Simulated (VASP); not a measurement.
# Sr3Y (Fm-3m) in VASP: relaxation of cell and atoms with r2SCAN

Aim: the relaxation of cell and atoms of Sr3Y with r2SCAN.

Program: VASP 6.6.1. These are calculated values, not measurements. Logs are shortened: lines on timing, memory, paths and dates and some standing lists are left out, and cuts for length are marked.

## (1) The cell of the first run

The structure is cubic, space group Fm-3m (No. 225). Conventional cell: a = 8.490 Å, b = 8.490 Å, c = 8.490 Å, α = 90.00°, β = 90.00°, γ = 90.00°. Y (site symmetry m-3m) has 14 Sr at 3.68 to 4.25 Å within 4.8 Å. Sr (site symmetry m-3m) has 8 Sr at 3.68 Å and 6 Y at 4.25 Å within 4.8 Å. Within 4.8 Å of Sr (site symmetry -43m) lie 4 Y at 3.68 Å and 10 Sr at 3.68 to 4.25 Å.

## (2) Relaxation of cell and atoms, r2SCAN

Contents of POSCAR:

```
Sr3Y
1.0
    0.0000000000      4.2450000000      4.2450000000
    4.2450000000      0.0000000000      4.2450000000
    4.2450000000      4.2450000000      0.0000000000
Y Sr
1 3
Direct
    0.0000000000      0.0000000000      0.0000000000
    0.5000000000      0.5000000000      0.5000000000
    0.2500000000      0.2500000000      0.2500000000
    0.7500000000      0.7500000000      0.7500000000
```

Contents of INCAR.step1:

```
ALGO = Normal ; EDIFF = 1E-5
EDIFFG = -0.005 ; ENCUT = 550
GGA = PE ; GGA_COMPAT = False
IBRION = 2 ; ISIF = 3
ISMEAR = -1 ; LASPH = True
LCHARG = False ; LREAL = False
LWAVE = True ; NELM = 120
NELMIN = 4 ; NSW = 100
PREC = Accurate ; SIGMA = 0.05
```

Contents of INCAR.step2:

```
ALGO = Normal ; EDIFF = 1E-7
EDIFFG = -0.02 ; ENCUT = 550
GGA_COMPAT = False ; IBRION = 2
ISIF = 3 ; ISMEAR = -1
ISTART = 1 ; LASPH = True
LCHARG = False ; LMIXTAU = True
LREAL = False ; LWAVE = False
METAGGA = R2SCAN ; NELM = 120
NELMIN = 4 ; NSW = 80
PREC = Accurate ; SIGMA = 0.05
```

Contents of KPOINTS:

```
k-points
0
Gamma
  4 4 4
```

Potentials or basis: VASP PAW PBE potentials, release 64 (Y_sv, Sr_sv).

Launch:

```bash
cat potpaw_PBE.64/Y_sv/POTCAR potpaw_PBE.64/Sr_sv/POTCAR > POTCAR
cp INCAR.step1 INCAR
mpirun -np 1 vasp_std > vasp.out
cp INCAR.step2 INCAR
mpirun -np 1 vasp_std > vasp.out
```

OUTCAR:

```text
EDIFF = 1E-7
   EDIFFG = -0.02
   ENCUT = 550
   IBRION = 2
   ISIF = 3
   ISMEAR = -1
   ISTART = 1
   LASPH = True
   LREAL = False
   METAGGA = R2SCAN
   NELM = 120
   NELMIN = 4
   NSW = 80
   PREC = Accurate

 ion  position               nearest neighbor table
   1  0.000  0.000  0.000-   4 3.68   4 3.68   4 3.68   3 3.68   3 3.68   3 3.68   4 3.68   3 3.68
                             2 4.25   2 4.25   2 4.25   2 4.25   2 4.25   2 4.25
   2  0.500  0.500  0.500-   3 3.68   3 3.68   3 3.68   4 3.68   4 3.68   4 3.68   4 3.68   3 3.68
                             1 4.25   1 4.25   1 4.25   1 4.25   1 4.25   1 4.25
   3  0.250  0.250  0.250-   1 3.68   1 3.68   1 3.68   2 3.68   2 3.68   2 3.68   2 3.68   1 3.68
                             4 4.25   4 4.25   4 4.25   4 4.25   4 4.25   4 4.25
   4  0.750  0.750  0.750-   2 3.68   2 3.68   2 3.68   1 3.68   1 3.68   1 3.68   2 3.68   1 3.68
                             3 4.25   3 4.25   3 4.25   3 4.25   3 4.25   3 4.25

  LATTYP: Found a face centered cubic cell.
 ALAT       =     8.4900000000

  Lattice vectors:

 A1 = (   0.0000000000,   4.2450000000,   4.2450000000)
 A2 = (   4.2450000000,   0.0000000000,   4.2450000000)
 A3 = (   4.2450000000,   4.2450000000,   0.0000000000)

Analysis of symmetry for initial positions (statically):
=====================================================================
 Subroutine PRICEL returns:
 Original cell was already a primitive cell.

 Routine SETGRP: Setting up the symmetry group for a
 face centered cubic supercell.

 Subroutine GETGRP returns: Found 48 space group operations
 (whereof 48 operations were pure point group operations)
 out of a pool of 48 trial point group operations.

The static configuration has the point symmetry O_h .

Analysis of symmetry for dynamics (positions and initial velocities):
=====================================================================
 Subroutine PRICEL returns:
 Original cell was already a primitive cell.

 Routine SETGRP: Setting up the symmetry group for a
 face centered cubic supercell.

 Subroutine GETGRP returns: Found 48 space group operations
 (whereof 48 operations were pure point group operations)
 out of a pool of 48 trial point group operations.

The dynamic configuration has the point symmetry O_h .

 Subroutine INISYM returns: Found 48 space group operations
 (whereof 48 operations are pure point group operations),
 and found     1 'primitive' translations

----------------------------------------------------------------------------------------

                                     Primitive cell

  volume of cell :     152.9900

  direct lattice vectors                    reciprocal lattice vectors
     0.000000000  4.245000000  4.245000000    -0.117785630  0.117785630  0.117785630
[... 69 lines left out ...]
   LSORBIT =      F    spin-orbit coupling
   LASPH  =      T    aspherical Exc in radial PAW
   ENCUT  =  550.0 eV  40.42 Ry    6.36 a.u.  11.48 11.48 11.48*2*pi/ulx,y,z
   NELM   =    120;   NELMIN=  4; NELMDL=  0     # of ELM steps
   EDIFF  = 0.1E-06   stopping-criterion for ELM
   LREAL  =      F    real-space projection
   EDIFFG = -.2E-01   stopping-criterion for IOM
   NSW    =     80    number of steps for IOM
   IBRION =      2    ionic relax: 0-MD 1-quasi-New 2-CG
   NFREE  =      1    steps in history (QN), initial steepest desc. (CG)
   ISIF   =      3    stress and relaxation
   ISYM   =      2    0-nonsym 1-usesym 2-fastsym
   POTIM  = 0.5000    time-step for ionic-motion
   TEBEG  =    0.0;   TEEND  =   0.0 temperature during run
   PSTRESS=    0.0 pullay stress
   NELECT =      41.0000    total number of electrons
   NUPDOWN=      -1.0000    fix difference up-down
   EMIN   =  10.00;   EMAX   =-10.00  energy-range for DOS
   EFERMI =   0.00;   METHOD = LEGACY
   ISMEAR =    -1;   SIGMA  =   0.05  broadening in eV -4-tet -1-fermi 0-gaus
   EFERMI_NEDOS =   21; number of points for ismear=-14 and -15
   IALGO  =     38    algorithm
   IMIX   =      4    mixing-type and parameters
     AMIX     =   0.40;   BMIX     =  1.00
     AMIX_MAG =   1.60;   BMIX_MAG =  1.00
  volume/ion in A,a.u.               =      38.25       258.11
  Fermi-wavevector in a.u.,A,eV,Ry     =   1.055476  1.994561 15.157297  1.114030
  Thomas-Fermi vector in A             =   2.190676
   LORBIT       =      0    0 simple, 1 ext, 2 COOP (PROOUT), +10 PAW based schemes
   METAGGA = R2SCAN    functional components
   LHFCALC =     F    Hartree Fock is set to
   AEXX    =    0.0000 exact exchange contribution
   IVDW    =     0    specifies the selected vdW correction
   LEPSILON=     F    determine dielectric tensor
   LRPA    =     F    only Hartree local field effects (RPA)
 conjugate gradient relaxation of ions
 non-spin polarized calculation
  energy-cutoff  :      550.00
  volume of cell :      152.99
 maximum number of plane-waves:      4520
 NGX is ok and might be reduce to    48
   NGX = 23   NGY = 23   NGZ = 23

--------------------------------------- Ionic step        1  -------------------------------------------

 number of electron      41.0000000 magnetization

 Free energy of the ion-electron system (eV)
  ---------------------------------------------------
  ext. energy  EPLUGINS =         0.00000000
  ---------------------------------------------------
  free energy    TOTEN  =       -64.33097083 eV

  energy without entropy =      -64.28648570  energy(sigma->0) =      -64.30872826

------------------------ aborting loop because EDIFF is reached ----------------------------------------

  FORCE on cell =-STRESS in cart. coord.  units (eV):
  Direction    XX          YY          ZZ          XY          YZ          ZX
  --------------------------------------------------------------------------------------
  -------------------------------------------------------------------------------------
  Total        4.5840996      4.5840996      4.5840996     -0.0000000     -0.0000000      0.0000000
  in kB       48.0066662     48.0066662     48.0066662     -0.0000000     -0.0000000      0.0000000
  external PRESSURE =      48.0066662 kB  Pullay stress =       0.0000000 kB
[... 101 lines left out ...]
--------------------------------------- Ionic step        4  -------------------------------------------

 number of electron      41.0000000 magnetization

 Free energy of the ion-electron system (eV)
  ---------------------------------------------------
  ext. energy  EPLUGINS =         0.00000000
  ---------------------------------------------------
  free energy    TOTEN  =       -64.77313553 eV

  energy without entropy =      -64.71399974  energy(sigma->0) =      -64.74356763

 E-fermi :   2.0749     XC(G=0):  -8.3826

 val. band max:        1.9042028685   @ k =   0.5000   0.0000   0.0000
 cond. band min:       2.0930898682   @ k =   0.5000   0.0000   0.0000
 fundamental gap:      0.1888869997
 Fermi energy:         2.0748970009

 k-point     1 :       0.0000    0.0000    0.0000
  band No.  band energies     occupation
      1     -43.3903      2.00000
      2     -35.6543      2.00000
      3     -35.4870      2.00000
      4     -35.4827      2.00000
      5     -22.6686      2.00000
      6     -22.6686      2.00000
[... 236 lines left out ...]
  FREE ENERGIE OF THE ION-ELECTRON SYSTEM (eV)
  ---------------------------------------------------
  free  energy   TOTEN  =       -64.7731355283 eV

  energy  without entropy=      -64.7139997355  energy(sigma->0) =      -64.74356763

 reached required accuracy - stopping structural energy minimisation
```

OUTCAR.step1:

```text
EDIFF = 1E-5
   EDIFFG = -0.005
   ENCUT = 550
   GGA = PE
   IBRION = 2
   ISIF = 3
   ISMEAR = -1
   LASPH = True
   LREAL = False
   NELM = 120
   NELMIN = 4
   NSW = 100
   PREC = Accurate

[... 309 lines left out ...]
 fundamental gap:      0.1357122340
 Fermi energy:         2.1208990101

 k-point     1 :       0.0000    0.0000    0.0000
  band No.  band energies     occupation
      1     -41.7119      2.00000
      2     -34.1727      2.00000
      3     -33.9993      2.00000
      4     -33.9952      2.00000
      5     -21.6482      2.00000
      6     -21.6482      2.00000
[... 236 lines left out ...]
  FREE ENERGIE OF THE ION-ELECTRON SYSTEM (eV)
  ---------------------------------------------------
  free  energy   TOTEN  =       -10.5927719267 eV

  energy  without entropy=      -10.5399294164  energy(sigma->0) =      -10.56635067

 reached required accuracy - stopping structural energy minimisation
```

Wall time 9.8 min (1 thread of Intel Xeon 6975P-C (Granite Rapids), shared host); peak memory 0.41 GiB.

Results:

| Quantity | Value |
| --- | --- |
| Free energy | -64.7731 eV |
| Relaxed volume | 46.94 Å³/atom |
| Relaxed cell | a = 6.427 Å, b = 6.427 Å, c = 6.427 Å, α = 60.00°, β = 60.00°, γ = 60.00° |
| Space group after relaxing (to 0.1 Å) | Fm-3m (No. 225) |
| Energy gained by relaxing | 110.5 meV/atom |
| Ionic steps | 4 |
| Pressure after relaxing | 0.0 GPa |
| Band gap on the k mesh | zero (an odd number of electrons rules out a gap without spin polarisation) |

The path:
| step | energy change (eV) | largest force (eV/Å) | pressure (GPa) | volume (Å³) |
| --- | --- | --- | --- | --- |
| 1 | 0.0000 | 0.0000 | 4.80 | 152.99 |
| 2 | -0.4241 | 0.0000 | 0.75 | 179.79 |
| 3 | -0.4411 | 0.0000 | -0.17 | 189.66 |
| 4 | -0.4422 | 0.0000 | 0.00 | 187.75 |

Final structure:
```
Y Sr
1.0
     0.00000    4.54483    4.54483
     4.54483    0.00000    4.54483
     4.54483    4.54483    0.00000
Y Sr
1 3
Direct
  0.00000 0.00000 0.00000
  0.50000 0.50000 0.50000
  0.25000 0.25000 0.25000
  0.75000 0.75000 0.75000
```

Caveat: the volume moved by over 15 % at a fixed basis, so the end points are rough; the PAW data sets were made with another functional, which shifts forces and pressure a little.
